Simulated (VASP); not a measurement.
# A VASP study of MnS (Alabandite) (PBEsol + D3(BJ) + U): structure first, properties next, part 7 of 12

What structure does MnS (Alabandite) take at this level, and what are its properties? The start is a cell from a database of measured crystal structures.

VASP 6.6.1, plane waves and PAW; the level of theory is named at each step.

Still holding for the runs below: The magnetic order is the lowest of the few collinear ones that converged above; longer or canted patterns were not tried. The cell is doubled for it, so bands and modes from the zone boundary of the chemical cell fold onto Γ and the labels are those of the larger cell.

So far. Step 7 (Second relaxation): It ends with forces that vanish by symmetry and a pressure of -0.09 GPa. The volume moved by under 0.01 %: the run met its threshold at the first step. Step 8 (Density, ELF and potential (PBEsol + D3(BJ) + U)): In this run the pressure is -0.09 GPa, small enough to go on.

## Step 9: Band structure (PBEsol + D3(BJ) + U)

Level of this step: PBEsol with D3(BJ), DFT+U (Mn d 3 eV), spin-polarised from an antiferromagnetic start; plane waves and PAW (Mn_pv, S) (VASP).

The mesh alone shows little of the dispersion and can miss band extrema, so KPOINTS_OPT adds a path through the symmetry points after the self-consistent cycle.

File INCAR:

```
SYSTEM = MnS
PREC = Accurate
ENCUT = 400
EDIFF = 1E-06
NELM = 100
ISMEAR = 0
SIGMA = 0.05
LREAL = .FALSE.
ALGO = Normal
GGA = PS
IVDW = 12
NBANDS = 35
ISPIN = 2
MAGMOM = 4.38 -4.38 0 0
LDAU = .TRUE.
LDAUTYPE = 2
LDAUL = 2 -1
LDAUU = 3 0
LDAUJ = 0 0
LDAUPRINT = 1
LASPH = .TRUE.
LMAXMIX = 4
LORBIT = 11
LWAVE = .FALSE.
LCHARG = .FALSE.
KPAR = 4
```

File POSCAR:

```
MnS
1.0
    0.0000000000      2.5462760484      2.5462760484
    2.5462760484      0.0000000000      2.5462760484
    5.0619267650      5.0619267650      0.0306253317
Mn S
2 2
Direct
    0.0000000000      0.0000000000      0.0000000000
    0.0000000000      0.0000000000      0.5000000000
    0.5000000000      0.5000000000      0.2500000000
    0.5000000000      0.5000000000      0.7500000000
```

File KPOINTS:

```
Automatic mesh
0
Gamma
9 9 9
0 0 0
```

File KPOINTS_OPT:

```
Line mode
16
Line-mode
Reciprocal
  0.00000000   0.00000000   0.00000000 GAMMA
  0.00000000   0.50000000   0.50000000 L

  0.00000000   0.50000000   0.50000000 L
 -0.37576201   0.31211899   0.12423799 B1

 -0.31211899   0.31211899   0.50000000 B
  0.00000000   0.00000000   0.50000000 Z

  0.00000000   0.00000000   0.50000000 Z
  0.00000000   0.00000000   0.00000000 GAMMA

  0.00000000   0.00000000   0.00000000 GAMMA
 -0.34394050   0.34394050   0.00000000 X

 -0.34394050   0.31211899   0.31211899 Q
 -0.50000000   0.00000000   0.00000000 F

 -0.50000000   0.00000000   0.00000000 F
 -0.46817849   0.00000000   0.18788101 P1

 -0.46817849   0.00000000   0.18788101 P1
  0.00000000   0.00000000   0.50000000 Z

  0.00000000   0.50000000   0.50000000 L
  0.00000000   0.46817849   0.81211899 P
```

The projector-augmented-wave data sets are Mn_pv and S (PBE family, release 64).

On the command line:

```sh
$ mpirun -np 4 vasp_std
```

Output:

```text
[... set-up lines as in an earlier step ...]
 entering main loop
       N       E                     dE             d eps       ncg     rms          rms(c)
DAV:   1     0.350572869750E+03    0.35057E+03   -0.17249E+04 12540   0.991E+02
DAV:   2    -0.367665627507E+01   -0.35425E+03   -0.33471E+03 12370   0.319E+02
DAV:   3    -0.277342539720E+02   -0.24058E+02   -0.23640E+02 13948   0.927E+01
DAV:   4    -0.281648323692E+02   -0.43058E+00   -0.42958E+00 13321   0.125E+01
DAV:   5    -0.281715840734E+02   -0.67517E-02   -0.67505E-02 13946   0.168E+00    0.168E+01
DAV:   6    -0.274208021118E+02    0.75078E+00   -0.86835E+00 12908   0.336E+01    0.170E+01
DAV:   7    -0.280012905979E+02   -0.58049E+00   -0.17994E+00 12912   0.980E+00    0.985E+00
DAV:   8    -0.280082876170E+02   -0.69970E-02   -0.18544E-01 13634   0.357E+00    0.507E+00
DAV:   9    -0.280023224297E+02    0.59652E-02   -0.27377E-02 13044   0.125E+00    0.450E-01
DAV:  10    -0.280037055338E+02   -0.13831E-02   -0.64637E-03 14871   0.881E-01    0.241E-01
DAV:  11    -0.280039302385E+02   -0.22470E-03   -0.87338E-04 13147   0.190E-01    0.144E-01
DAV:  12    -0.280039902674E+02   -0.60029E-04   -0.20523E-04 12978   0.754E-02    0.711E-02
DAV:  13    -0.280039976429E+02   -0.73755E-05   -0.22819E-05 13115   0.269E-02    0.324E-02
DAV:  14    -0.280039965866E+02    0.10564E-05   -0.11776E-05 13187   0.177E-02    0.115E-02
DAV:  15    -0.280039998472E+02   -0.32606E-05   -0.19301E-06 12791   0.103E-02    0.444E-03
DAV:  16    -0.280040001182E+02   -0.27101E-06   -0.38522E-07  6906   0.349E-03
   1 F= -.29538252E+02 E0= -.29538252E+02  d E =-.495446E-29  mag=    -0.0000
 Start KPOINTS_OPT (optional k-point list driver)
k-point batch [1-85\144]
       N       E                     dE             ncg
DAV:   1    -0.570260855412E+04   -0.66613E+05    12644
DAV:   2    -0.352613469542E+05   -0.29559E+05    12366
DAV:   3    -0.372498303129E+05   -0.19885E+04    14003
DAV:   4    -0.372843115289E+05   -0.34481E+02    13371
DAV:   5    -0.372848603664E+05   -0.54884E+00    13822
DAV:   6    -0.372848771348E+05   -0.16768E-01    13354
DAV:   7    -0.372848778311E+05   -0.69629E-03    13961
DAV:   8    -0.372848778644E+05   -0.33287E-04    11903
DAV:   9    -0.372848778661E+05   -0.16627E-05     7972
DAV:  10    -0.372848778665E+05   -0.37580E-06     7643
k-point batch [86-144\144]
       N       E                     dE             ncg
DAV:   1     0.131805690765E+05   -0.66163E+05     8804
DAV:   2    -0.735555789510E+04   -0.20536E+05     8522
DAV:   3    -0.870338742484E+04   -0.13478E+04     9895
DAV:   4    -0.872577596034E+04   -0.22389E+02     9553
DAV:   5    -0.872614003260E+04   -0.36407E+00     9928
DAV:   6    -0.872615113709E+04   -0.11104E-01     9715
DAV:   7    -0.872615159082E+04   -0.45374E-03    10054
DAV:   8    -0.872615161231E+04   -0.21483E-04     8699
DAV:   9    -0.872615161337E+04   -0.10679E-05     6561
DAV:  10    -0.872615161362E+04   -0.24124E-06     6100
```

Elapsed: 2.4 min, on 4 MPI ranks of Intel Xeon Platinum 8259CL at 2.50GHz (Skylake/Cascade Lake), shared host; peak memory 1.8 GiB; 7.3 min of CPU time.

From OUTCAR (step 9):

```text
   k-points           NKPTS =     85   k-points in BZ     NKDIM =     85   number of bands    NBANDS=     35

   NELECT =      38.0000    total number of electrons

atom =   1  type =  1  l = 2

 onsite density matrix

spin component  1

  0.9224 -0.0001 -0.0017 -0.0001  0.0000
 -0.0001  0.9224 -0.0009  0.0001  0.0015
 -0.0017 -0.0009  0.9452 -0.0009 -0.0000
 -0.0001  0.0001 -0.0009  0.9224 -0.0015
  0.0000  0.0015 -0.0000 -0.0015  0.9452

spin component  2

  0.0229 -0.0001  0.0015 -0.0001 -0.0000
 -0.0001  0.0229  0.0008  0.0001 -0.0013
  0.0015  0.0008  0.1197  0.0008  0.0000
 -0.0001  0.0001  0.0008  0.0229  0.0013
 -0.0000 -0.0013  0.0000  0.0013  0.1197

 occupancies and eigenvectors

  o =  0.0227  v =  0.0000  0.0000  0.0000  0.0000  0.0000 -0.8163 -0.4082  0.0194 -0.4082 -0.0000      0.0000  0.0000  0.0000  0.0000  0.0000  0.0000  0.0000  0.0000  0.0000  0.0000
  o =  0.0227  v =  0.0000  0.0000  0.0000  0.0000  0.0000 -0.0000  0.7070  0.0000 -0.7070  0.0194      0.0000  0.0000  0.0000  0.0000  0.0000  0.0000  0.0000  0.0000  0.0000  0.0000
  o =  0.0231  v =  0.0000  0.0000  0.0000  0.0000  0.0000 -0.5774  0.5774 -0.0000  0.5774 -0.0000      0.0000  0.0000  0.0000  0.0000  0.0000  0.0000  0.0000  0.0000  0.0000  0.0000
  o =  0.1198  v =  0.0000  0.0000  0.0000  0.0000  0.0000  0.0000 -0.0137 -0.0000  0.0137  0.9998      0.0000  0.0000  0.0000  0.0000  0.0000  0.0000  0.0000  0.0000  0.0000  0.0000
  o =  0.1198  v =  0.0000  0.0000  0.0000  0.0000  0.0000  0.0159  0.0079  0.9998  0.0079 -0.0000      0.0000  0.0000  0.0000  0.0000  0.0000  0.0000  0.0000  0.0000  0.0000  0.0000
  o =  0.9221  v =  0.8130  0.4065  0.0921  0.4065 -0.0000  0.0000  0.0000  0.0000  0.0000  0.0000      0.0000  0.0000  0.0000  0.0000  0.0000  0.0000  0.0000  0.0000  0.0000  0.0000
  o =  0.9221  v = -0.0000  0.7041 -0.0000 -0.7041 -0.0921  0.0000  0.0000  0.0000  0.0000  0.0000      0.0000  0.0000  0.0000  0.0000  0.0000  0.0000  0.0000  0.0000  0.0000  0.0000
  o =  0.9227  v = -0.5774  0.5774  0.0000  0.5774  0.0000  0.0000  0.0000  0.0000  0.0000  0.0000      0.0000  0.0000  0.0000  0.0000  0.0000  0.0000  0.0000  0.0000  0.0000  0.0000
  o =  0.9454  v =  0.0000  0.0651 -0.0000 -0.0651  0.9958  0.0000  0.0000  0.0000  0.0000  0.0000      0.0000  0.0000  0.0000  0.0000  0.0000  0.0000  0.0000  0.0000  0.0000  0.0000
  o =  0.9454  v =  0.0752  0.0376 -0.9958  0.0376 -0.0000  0.0000  0.0000  0.0000  0.0000  0.0000      0.0000  0.0000  0.0000  0.0000  0.0000  0.0000  0.0000  0.0000  0.0000  0.0000

atom =   2  type =  1  l = 2

 onsite density matrix

spin component  1

  0.0229 -0.0001  0.0015 -0.0001  0.0000
 -0.0001  0.0229  0.0008  0.0001 -0.0013
  0.0015  0.0008  0.1197  0.0008 -0.0000
 -0.0001  0.0001  0.0008  0.0229  0.0013
  0.0000 -0.0013 -0.0000  0.0013  0.1197

spin component  2

 occupancies and eigenvectors

  o =  0.0227  v = -0.8163 -0.4082  0.0194 -0.4082  0.0000  0.0000  0.0000  0.0000  0.0000  0.0000      0.0000  0.0000  0.0000  0.0000  0.0000  0.0000  0.0000  0.0000  0.0000  0.0000
  o =  0.0227  v =  0.0000  0.7070 -0.0000 -0.7070  0.0194  0.0000  0.0000  0.0000  0.0000  0.0000      0.0000  0.0000  0.0000  0.0000  0.0000  0.0000  0.0000  0.0000  0.0000  0.0000
  o =  0.0231  v = -0.5774  0.5774 -0.0000  0.5774 -0.0000  0.0000  0.0000  0.0000  0.0000  0.0000      0.0000  0.0000  0.0000  0.0000  0.0000  0.0000  0.0000  0.0000  0.0000  0.0000
  o =  0.1198  v = -0.0000  0.0137 -0.0000 -0.0137 -0.9998  0.0000  0.0000  0.0000  0.0000  0.0000      0.0000  0.0000  0.0000  0.0000  0.0000  0.0000  0.0000  0.0000  0.0000  0.0000
  o =  0.1198  v =  0.0159  0.0079  0.9998  0.0079 -0.0000  0.0000  0.0000  0.0000  0.0000  0.0000      0.0000  0.0000  0.0000  0.0000  0.0000  0.0000  0.0000  0.0000  0.0000  0.0000
  o =  0.9221  v =  0.0000  0.0000  0.0000  0.0000  0.0000  0.8130  0.4065  0.0921  0.4065  0.0000      0.0000  0.0000  0.0000  0.0000  0.0000  0.0000  0.0000  0.0000  0.0000  0.0000
  o =  0.9221  v =  0.0000  0.0000  0.0000  0.0000  0.0000  0.0000  0.7041  0.0000 -0.7041 -0.0921      0.0000  0.0000  0.0000  0.0000  0.0000  0.0000  0.0000  0.0000  0.0000  0.0000
  o =  0.9227  v =  0.0000  0.0000  0.0000  0.0000  0.0000 -0.5774  0.5774  0.0000  0.5774 -0.0000      0.0000  0.0000  0.0000  0.0000  0.0000  0.0000  0.0000  0.0000  0.0000  0.0000
  o =  0.9454  v =  0.0000  0.0000  0.0000  0.0000  0.0000  0.0000  0.0651 -0.0000 -0.0651  0.9958      0.0000  0.0000  0.0000  0.0000  0.0000  0.0000  0.0000  0.0000  0.0000  0.0000
  o =  0.9454  v =  0.0000  0.0000  0.0000  0.0000  0.0000  0.0752  0.0376 -0.9958  0.0376  0.0000      0.0000  0.0000  0.0000  0.0000  0.0000  0.0000  0.0000  0.0000  0.0000  0.0000

 E-fermi :   7.1653

 spin component 1
 k-point     1 :       0.0000    0.0000    0.0000
  band No.  band energies     occupation
    ...
     15       5.6270      1.00000
     16       5.6270      1.00000
     17       5.7398      1.00000
     18       5.7398      1.00000
     19       5.8273      1.00000
     20       9.3327      0.00000
     21       9.3327      0.00000
     22       9.4432      0.00000
     23      10.1963      0.00000
     24      10.4104      0.00000
    ...

 k-point     2 :       0.1111    0.0000    0.0000
  band No.  band energies     occupation
    ...
     15       4.8070      1.00000
     16       5.0635      1.00000
     17       5.1295      1.00000
     18       6.1577      1.00000
     19       6.2457      1.00000
     20       9.1946      0.00000
     21       9.4770      0.00000
     22       9.4857      0.00000
     23      10.1808      0.00000
     24      10.2674      0.00000
    ...

 Edisp (eV)   -1.53425

  Total      -0.04460    -0.04460    -0.04460     0.00340    -0.00340    -0.00340
  in kB      -1.09202    -1.09202    -1.09202     0.08332    -0.08332    -0.08332
  external pressure =       -1.09 kB  Pullay stress =        0.00 kB

 POSITION                                       TOTAL-FORCE (eV/Angst)
 -----------------------------------------------------------------------------------
      0.00000      0.00000      0.00000         0.000000     -0.000000     -0.000000
      2.53096      2.53096      0.01531         0.000000      0.000000     -0.000000
      2.53862      2.53862      2.55393         0.000000      0.000000      0.000000
      5.06958      5.06958      2.56925        -0.000000     -0.000000      0.000000
 -----------------------------------------------------------------------------------
    total drift:                                0.000000      0.000000     -0.000000

  FREE ENERGIE OF THE ION-ELECTRON SYSTEM (eV)
  ---------------------------------------------------
  free  energy   TOTEN  =       -29.5382520961 eV

  energy  without entropy=      -29.5382520961  energy(sigma->0) =      -29.53825210

[... 9 parts as in an earlier step ...]

[... 8 further parts left out ...]
```

Numbers from this step:

- SCF cycles: 16
- bands: 35
- Fermi energy: 7.165 eV
- pressure: -0.1092 GPa
- least gap on mesh and path: 1.672 eV
- least direct gap on mesh and path: 2.229 eV
- valence top at k: 0, 0, 0.5
- conduction bottom at k: -0.5, 0, 0
- least direct gap at k: -0.5, 0, 0

Both spin channels agree. Electronic bands along the path, in eV, zero at the valence-band top; v1 is the highest filled band, c1 the lowest empty one:

```tsv
point	v4	v3	v2	v1	c1	c2	c3	c4
Γ	-1.17	-1.06	-1.06	-0.97	2.53	2.53	2.64	3.39
0.53 of the way	-2.51	-2.02	-0.90	-0.84	2.08	2.80	3.11	3.34
L	-2.94	-2.83	-1.19	-0.84	1.76	3.09	3.35	3.55
0.53 of the way	-3.04	-2.62	-1.60	-1.11	2.52	2.58	3.16	3.30
B1	-2.89	-2.86	-1.38	-1.01	2.47	2.69	3.19	3.25
jump to B	-2.89	-2.86	-1.38	-1.01	2.47	2.69	3.19	3.25
0.47 of the way	-2.60	-2.11	-1.51	-0.82	2.36	2.49	3.27	3.38
Z	-2.12	-2.12	0.00	0.00	2.25	2.41	2.41	3.44
0.47 of the way	-1.86	-1.86	-0.32	-0.32	2.39	2.47	2.47	3.61
Γ	-1.17	-1.06	-1.06	-0.97	2.53	2.53	2.64	3.39
0.53 of the way	-2.92	-1.93	-1.81	-0.44	2.30	2.75	2.78	3.36
X	-2.98	-2.76	-1.43	-1.03	2.42	2.80	3.13	3.25
jump to Q	-2.98	-2.76	-1.43	-1.03	2.42	2.80	3.13	3.25
0.53 of the way	-2.98	-2.76	-1.10	-0.74	1.88	3.01	3.06	3.32
F	-2.85	-2.77	-0.95	-0.56	1.67	2.24	3.34	3.46
0.47 of the way	-2.84	-2.75	-0.96	-0.62	1.69	2.30	3.34	3.43
P1	-2.80	-2.70	-0.96	-0.80	1.73	2.54	3.33	3.38
0.53 of the way	-2.16	-2.07	-1.28	-0.78	2.12	2.76	2.99	3.18
Z	-2.12	-2.12	0.00	0.00	2.25	2.41	2.41	3.44
jump to L	-2.94	-2.83	-1.19	-0.84	1.76	3.09	3.35	3.55
0.53 of the way	-2.85	-2.82	-1.06	-0.90	1.76	3.19	3.23	3.52
P	-2.80	-2.70	-0.96	-0.80	1.73	2.54	3.33	3.38
```

Of the projections kept (Mn, S), the largest for each band there; the rest of the weight can lie on other orbitals:

```tsv
point	v4	v3	v2	v1	c1	c2	c3	c4
Γ	Mn 0.61	S 0.95	S 0.95	S 0.95	Mn 1.00	Mn 1.00	Mn 0.98	S 0.57
L	Mn 0.91	S 0.76	Mn 0.69	Mn 0.50	Mn 0.94	Mn 0.98	Mn 0.99	Mn 0.97
B1	Mn 0.82	Mn 0.81	Mn 0.65	Mn 0.59	Mn 0.99	Mn 0.98	Mn 0.94	Mn 0.97
B	Mn 0.82	Mn 0.81	Mn 0.65	Mn 0.59	Mn 0.99	Mn 0.98	Mn 0.94	Mn 0.97
Z	S 0.73	S 0.73	S 0.64	S 0.64	Mn 0.91	Mn 1.00	Mn 1.00	Mn 0.85
Γ	Mn 0.61	S 0.95	S 0.95	S 0.95	Mn 1.00	Mn 1.00	Mn 0.98	S 0.57
```

The path lowers the gap by 0.05 eV against the mesh alone, so a band edge lies off the mesh.

The path shows an indirect gap of 1.67 eV (valence top at Z, conduction bottom at F). The least direct gap is 2.23 eV.

(Continued in part 8 of 12.)

[Lines on the potential files, build, host, timing and source positions are cut from VASP's logs without a mark.]

[Logs are printed without paths, hosts, clocks, repeated set-up lines and the standing remarks that a program may print on its own settings, such as how far it seeks lower states.]

[Hosts, paths, dates, database ids (printed as entryN), source tags and the programs' standing remarks are cut or masked in the printed files.]

[A measured line is paired with the nearest computed mode of its activity, which favours agreement.]

[In band tables of VASP the shares of atoms and orbitals are scaled to a sum of 1 inside the atoms' spheres.]
